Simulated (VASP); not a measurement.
A convergence study with VASP on TaC (rock salt): one setting is varied, all else stays as given below, so the limit is that of these other settings.

```xyz
2
Lattice="0.0000 2.2300 2.2300 2.2300 0.0000 2.2300 2.2300 2.2300 0.0000" Properties=species:S:1:pos:R:3 pbc="T T T"
Ta     0.0000     0.0000     0.0000
C      2.2300     2.2300     2.2300
```

Computed with PBEsol GGA, VASP's PBE PAW potentials (set 64) (plane waves; VASP). The tightest run used: 700 eV cut-off, 20×20×20 Monkhorst-Pack mesh, first-order Methfessel-Paxton smearing of 0.10 eV, potentials Ta_pv C.

**Question.** The settings run are 2×2×2 mesh; 3×3×3 mesh; 4×4×4 mesh; 5×5×5 mesh; 6×6×6 mesh; 7×7×7 mesh; 8×8×8 mesh; 9×9×9 mesh; 10×10×10 mesh; 11×11×11 mesh; 12×12×12 mesh; 13×13×13 mesh; 14×14×14 mesh; 15×15×15 mesh; 16×16×16 mesh; 17×17×17 mesh; 18×18×18 mesh; 19×19×19 mesh; 20×20×20 mesh. From which on does the energy per atom stay within 0.005 eV/atom of the tightest run?

**Answer.** From 11×11×11 mesh on: it is off by 0.0008 there and by no more than 0.005 in any finer run, while 10×10×10 mesh is off by 0.0052.
```json
[
 {"setting": "2×2×2 mesh", "E (eV/atom)": "-11.5898", "pressure (GPa)": "0.70", "irreducible k-points": "2", "difference judged (eV/atom)": "0.1717"},
 {"setting": "3×3×3 mesh", "E (eV/atom)": "-11.5225", "pressure (GPa)": "0.51", "irreducible k-points": "4", "difference judged (eV/atom)": "0.2390"},
 {"setting": "4×4×4 mesh", "E (eV/atom)": "-11.7162", "pressure (GPa)": "-2.92", "irreducible k-points": "10", "difference judged (eV/atom)": "0.0453"},
 {"setting": "5×5×5 mesh", "E (eV/atom)": "-11.7741", "pressure (GPa)": "-3.98", "irreducible k-points": "10", "difference judged (eV/atom)": "0.0126"},
 {"setting": "6×6×6 mesh", "E (eV/atom)": "-11.7790", "pressure (GPa)": "-4.14", "irreducible k-points": "28", "difference judged (eV/atom)": "0.0175"},
 {"setting": "7×7×7 mesh", "E (eV/atom)": "-11.7627", "pressure (GPa)": "-3.95", "irreducible k-points": "20", "difference judged (eV/atom)": "0.0012"},
 {"setting": "8×8×8 mesh", "E (eV/atom)": "-11.7551", "pressure (GPa)": "-3.72", "irreducible k-points": "60", "difference judged (eV/atom)": "0.0064"},
 {"setting": "9×9×9 mesh", "E (eV/atom)": "-11.7542", "pressure (GPa)": "-3.64", "irreducible k-points": "35", "difference judged (eV/atom)": "0.0073"},
 {"setting": "10×10×10 mesh", "E (eV/atom)": "-11.7563", "pressure (GPa)": "-3.81", "irreducible k-points": "110", "difference judged (eV/atom)": "0.0052"},
 {"setting": "11×11×11 mesh", "E (eV/atom)": "-11.7607", "pressure (GPa)": "-3.88", "irreducible k-points": "56", "difference judged (eV/atom)": "0.0008"},
 {"setting": "12×12×12 mesh", "E (eV/atom)": "-11.7641", "pressure (GPa)": "-3.94", "irreducible k-points": "182", "difference judged (eV/atom)": "0.0026"},
 {"setting": "13×13×13 mesh", "E (eV/atom)": "-11.7638", "pressure (GPa)": "-3.91", "irreducible k-points": "84", "difference judged (eV/atom)": "0.0023"},
 {"setting": "14×14×14 mesh", "E (eV/atom)": "-11.7606", "pressure (GPa)": "-3.86", "irreducible k-points": "280", "difference judged (eV/atom)": "0.0009"},
 {"setting": "15×15×15 mesh", "E (eV/atom)": "-11.7585", "pressure (GPa)": "-3.82", "irreducible k-points": "120", "difference judged (eV/atom)": "0.0030"},
 {"setting": "16×16×16 mesh", "E (eV/atom)": "-11.7591", "pressure (GPa)": "-3.84", "irreducible k-points": "408", "difference judged (eV/atom)": "0.0024"},
 {"setting": "17×17×17 mesh", "E (eV/atom)": "-11.7595", "pressure (GPa)": "-3.85", "irreducible k-points": "165", "difference judged (eV/atom)": "0.0020"},
 {"setting": "18×18×18 mesh", "E (eV/atom)": "-11.7622", "pressure (GPa)": "-3.92", "irreducible k-points": "570", "difference judged (eV/atom)": "0.0007"},
 {"setting": "19×19×19 mesh", "E (eV/atom)": "-11.7622", "pressure (GPa)": "-3.89", "irreducible k-points": "220", "difference judged (eV/atom)": "0.0007"},
 {"setting": "20×20×20 mesh", "E (eV/atom)": "-11.7615", "pressure (GPa)": "-3.88", "irreducible k-points": "770", "difference judged (eV/atom)": "0.0000"}
]
```

VASP warned of too few bands at 3×3×3 mesh.

The compound is TaC in the rock salt structure. The cell was not relaxed at this level. The electron count is odd and the run is not spin-polarised, which forces a metal.
